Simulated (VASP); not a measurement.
Computed with revPBE GGA, VASP's PBE PAW potentials (set 64) (plane waves; VASP 6.6.1).

A VASP calculation is set up with these files.

### POSCAR
```
GaN
3.2335410
  0.0000000000   0.7071067216   0.7071067216
  0.7071067216   0.0000000000   0.7071067216
  0.7071067216   0.7071067216   0.0000000000
Ga N
1 1
Cartesian
  0.0000000000   0.0000000000   0.0000000000
  0.3535533608   0.3535533608   0.3535533608
```

### INCAR
```
SYSTEM = GaN
PREC = Accurate; ENCUT = 520; LREAL = .False.
LASPH = .True.; ICHARG = 11
EDIFF = 1E-7; NELM = 100; ALGO = Normal
LMAXMIX = 4
ISMEAR = 0; SIGMA = 0.05
GGA = RE
LWAVE = .False.; LCHARG = .False.; LORBIT = 11
```

KPOINTS:
```
k-points along high-symmetry lines
15
Line-mode
Reciprocal
  0.000000   0.000000   0.000000 ! GAMMA
 -0.500000  -0.500000   0.000000 ! X

 -0.500000  -0.500000   0.000000 ! X
 -0.375000  -0.375000   0.250000 ! U

 -0.375000   0.000000   0.375000 ! K
  0.000000   0.000000   0.000000 ! GAMMA

  0.000000   0.000000   0.000000 ! GAMMA
  0.000000   0.000000   0.500000 ! L

  0.000000   0.000000   0.500000 ! L
 -0.500000  -0.250000   0.250000 ! W

 -0.500000  -0.250000   0.250000 ! W
 -0.500000  -0.500000   0.000000 ! X
```

POTCAR, in this order: Ga_d N (PBE.64 set). Program: vasp_std. Read from the step before: CHGCAR.

The resulting files:

OSZICAR:
```
       N       E                     dE             d eps       ncg     rms          rms(c)
DAV:   1     0.866034151037E+02    0.86603E+02   -0.97878E+03  2468   0.247E+03
DAV:   2    -0.342740444330E+01   -0.90031E+02   -0.84903E+02  2700   0.362E+02
DAV:   3    -0.101506352604E+02   -0.67232E+01   -0.65944E+01  2595   0.847E+01
DAV:   4    -0.102669605651E+02   -0.11633E+00   -0.11625E+00  2835   0.119E+01
DAV:   5    -0.102686339679E+02   -0.16734E-02   -0.16731E-02  2569   0.126E+00
DAV:   6    -0.102686906095E+02   -0.56642E-04   -0.56641E-04  3199   0.206E-01
DAV:   7    -0.102686916628E+02   -0.10533E-05   -0.10533E-05  2616   0.214E-02
DAV:   8    -0.102686917041E+02   -0.41284E-07   -0.41294E-07  2282   0.344E-03
   1 F= -.10268692E+02 E0= -.10268692E+02  d E =-.103421E-16
```

OUTCAR:
```
 val. band max:        4.9196716300   @ k =   0.0000   0.0000   0.0000

 cond. band min:       6.4026637168   @ k =   0.0000   0.0000   0.0000



 k-point     1 :       0.0000    0.0000    0.0000
  band No.  band energies     occupation
      1     -10.6826      2.00000
      2      -8.4997      2.00000
      3      -8.4997      2.00000
      4      -8.4997      2.00000
      5      -8.2221      2.00000
      6      -8.2221      2.00000
      7       4.9197      2.00000
      8       4.9197      2.00000
      9       4.9197      2.00000
     10       6.4027      0.00000
     11      15.0024      0.00000
     12      15.0025      0.00000
     13      15.0025      0.00000

 k-point     2 :      -0.0357   -0.0357    0.0000
  band No.  band energies     occupation
      1     -10.6651      2.00000
      2      -8.4968      2.00000
      3      -8.4968      2.00000
      4      -8.4947      2.00000
      5      -8.2234      2.00000
      6      -8.2212      2.00000
      7       4.6928      2.00000
      8       4.8797      2.00000
      9       4.8797      2.00000
     10       6.6365      0.00000
     11      14.8803      0.00000
     12      15.0440      0.00000
     13      15.0440      0.00000

 k-point     3 :      -0.0714   -0.0714    0.0000
  band No.  band energies     occupation
      1     -10.6140      2.00000
      2      -8.4880      2.00000
      3      -8.4880      2.00000
      4      -8.4788      2.00000
      5      -8.2270      2.00000
      6      -8.2187      2.00000
      7       4.2203      2.00000
      8       4.7635      2.00000
      9       4.7635      2.00000
     10       7.1268      0.00000
     11      14.5481      0.00000
     12      15.1656      0.00000
     13      15.1656      0.00000

 k-point     4 :      -0.1071   -0.1071    0.0000
  band No.  band energies     occupation
      1     -10.5333      2.00000
      2      -8.4737      2.00000
      3      -8.4737      2.00000
      4      -8.4502      2.00000
...
```

The density is held fixed in this step, so its total energy and stress have no physical meaning.

The compound is GaN in the zinc blende structure, a metastable form; wurtzite is the usual one. It was relaxed first.
